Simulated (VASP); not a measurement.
All values below come from PBE GGA, VASP's PBE PAW potentials (set 64) (plane waves; VASP).

Input for VASP

### POSCAR
```
Pb
5.1274190
  0.0000000000   0.4999999921   0.4999999921
  0.4901960707   0.0000000000   0.4999999921
  0.4901960707   0.4999999921   0.0000000000
Pb
1
Cart
  0.0000000000   0.4999999921   0.4999999921
```

KPOINTS:
```
Automatic mesh
0
Gamma
12 12 12
0 0 0
```

INCAR:
```
! general
SYSTEM   =  Pb
PREC     =  Accurate
ENCUT    =  480
LREAL    =  .FALSE.
LASPH    =  .TRUE.

! electronic loop
EDIFF    =  1E-7
NELM     =  100
ALGO     =  Normal
LMAXMIX  =  4

! smearing
ISMEAR   =  1
SIGMA    =  0.1

! functional
GGA      =  PE

! ions
ISIF     =  2

! output
LWAVE    =  .FALSE.
LCHARG   =  .FALSE.
```

POTCAR, in this order: Pb_d (PBE.64 set). Program: vasp_std.

The resulting files:

**OSZICAR**
```
       N       E                     dE             d eps       ncg     rms          rms(c)
DAV:   1     0.100878504502E+03    0.10088E+03   -0.69994E+03  3612   0.137E+03
DAV:   2     0.120269144145E+01   -0.99676E+02   -0.97835E+02  3673   0.316E+02
DAV:   3    -0.344489994424E+01   -0.46476E+01   -0.46253E+01  4246   0.804E+01
DAV:   4    -0.355413918411E+01   -0.10924E+00   -0.10920E+00  4310   0.138E+01
DAV:   5    -0.355878639696E+01   -0.46472E-02   -0.46471E-02  4476   0.250E+00    0.453E-01
DAV:   6    -0.355170246776E+01    0.70839E-02   -0.13551E-02  4419   0.212E+00    0.235E-01
DAV:   7    -0.355031650276E+01    0.13860E-02   -0.59481E-03  4255   0.133E+00    0.888E-02
DAV:   8    -0.355035163155E+01   -0.35129E-04   -0.39796E-04  4134   0.376E-01    0.105E-02
DAV:   9    -0.355034972344E+01    0.19081E-05   -0.10805E-05  4637   0.604E-02    0.487E-03
DAV:  10    -0.355034929201E+01    0.43143E-06   -0.12867E-06  3871   0.117E-02    0.384E-04
DAV:  11    -0.355034933485E+01   -0.42840E-07   -0.45179E-08  2303   0.389E-03
   1 F= -.35503493E+01 E0= -.35502022E+01  d E =-.441484E-03
```

OUTCAR:
```
------------------------ aborting loop because EDIFF is reached ----------------------------------------
  FORCE on cell =-STRESS in cart. coord.  units (eV):
  Direction    XX          YY          ZZ          XY          YZ          ZX
  --------------------------------------------------------------------------------------
  Total       -0.2623814     -0.1726278     -0.1726278     -0.0000000      0.0000000     -0.0000000
  in kB      -12.7235221     -8.3711511     -8.3711511     -0.0000000      0.0000000     -0.0000000
  external PRESSURE =      -9.8219414 kB  Pullay stress =       0.0000000 kB
  volume of cell :       33.04
      direct lattice vectors                 reciprocal lattice vectors
     0.000000000  2.563709459  2.563709459    -0.198930498  0.195029900  0.195029900
     2.513440646  0.000000000  2.563709459     0.198930498 -0.195029900  0.195029900
     2.513440646  2.563709459  0.000000000     0.198930498  0.195029900 -0.195029900
 POSITION                                       TOTAL-FORCE (eV/Angst)
 -----------------------------------------------------------------------------------
      0.00000      0.00000      0.00000         0.000000      0.000000     -0.000000
 -----------------------------------------------------------------------------------
    total drift:                               -0.000000     -0.000000     -0.000000
  FREE ENERGIE OF THE ION-ELECTRON SYSTEM (eV)
  ---------------------------------------------------
  free  energy   TOTEN  =        -3.5503493348 eV

  energy  without entropy=       -3.5499078508  energy(sigma->0) =       -3.55020217
```
(Selected blocks of OUTCAR.)

### OUTCAR
```
 val. band max:        6.4041175211   @ k =  -0.1667   0.1667   0.1667

 cond. band min:       6.4143215493   @ k =  -0.3333   0.5000   0.1667


 Fermi energy:         6.4062773790

 k-point     1 :       0.0000    0.0000    0.0000
  band No.  band energies     occupation
      1     -10.6644      2.00000
      2     -10.6644      2.00000
      3     -10.6443      2.00000
      4     -10.5586      2.00000
      5     -10.5433      2.00000
      6      -4.8419      2.00000
      7      13.0979      0.00000
      8      13.1279      0.00000
      9      13.1279      0.00000
     10      16.0593      0.00000
     11      16.6236      0.00000

 k-point     2 :       0.0833    0.0000    0.0000
  band No.  band energies     occupation
      1     -10.6618      2.00000
      2     -10.6566      2.00000
      3     -10.6393      2.00000
      4     -10.5583      2.00000
      5     -10.5441      2.00000
      6      -4.7200      2.00000
      7      11.7053      0.00000
      8      12.9632      0.00000
      9      12.9738      0.00000
     10      15.6755      0.00000
     11      17.3889      0.00000

 k-point     3 :       0.1667    0.0000    0.0000
  band No.  band energies     occupation
      1     -10.6594      2.00000
      2     -10.6416      2.00000
      3     -10.6267      2.00000
      4     -10.5510      2.00000
      5     -10.5410      2.00000
      6      -4.3558      2.00000
      7       9.3268      0.00000
      8      12.5664      0.00000
      9      12.6464      0.00000
     10      15.2301      0.00000
     11      18.4700      0.00000

 k-point     4 :       0.2500    0.0000    0.0000
  band No.  band energies     occupation
      1     -10.6606      2.00000
      2     -10.6376      2.00000
      3     -10.6224      2.00000
      4     -10.5240      2.00000
      5     -10.5209      2.00000
      6      -3.7594      2.00000
      7       6.9843     -0.00000
      8      12.1047      0.00000
      9      12.2622      0.00000
...
```

Unless said otherwise, spin-orbit coupling is left out, though it shifts the bands of the heavy elements here.

The compound is Pb in the fcc structure. This cell was strained or had an atom moved on purpose.
